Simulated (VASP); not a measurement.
Data:

```yaml
crystal:
  lattice:
    - [0.00000, 3.06649, 3.06649]
    - [3.06649, 0.00000, 3.06649]
    - [3.06649, 3.06649, 0.00000]
  atoms:
    - { symbol: Sr, position: [0.00000, 0.00000, 0.00000] }
    - { symbol: Se, position: [0.50000, 0.50000, 0.50000] }
```

Method: LDA (Ceperley-Alder, Perdew-Zunger), VASP's LDA PAW potentials (set 64) (plane waves; VASP 6.6.1). Run with 520 eV cut-off, 8×8×8 Γ-centred mesh, Gaussian smearing of 0.050 eV, potentials Sr_sv Se.

**Question.** Predict the energy per atom (σ→0), band gap (on the k-mesh) with the smallest direct gap where there is one.

**Answer.** 
| Property | Result |
|---|---|
| band gap (on the k-mesh) | 1.88 eV |
| smallest direct gap (on the k-mesh) | 2.48 eV |
| energy per atom (σ→0) | -5.151 eV/atom |

Only differences to runs with the same potentials and settings are physical.

The compound is SrSe in the rock salt structure. It was relaxed first, which changed the volume by -5 %.
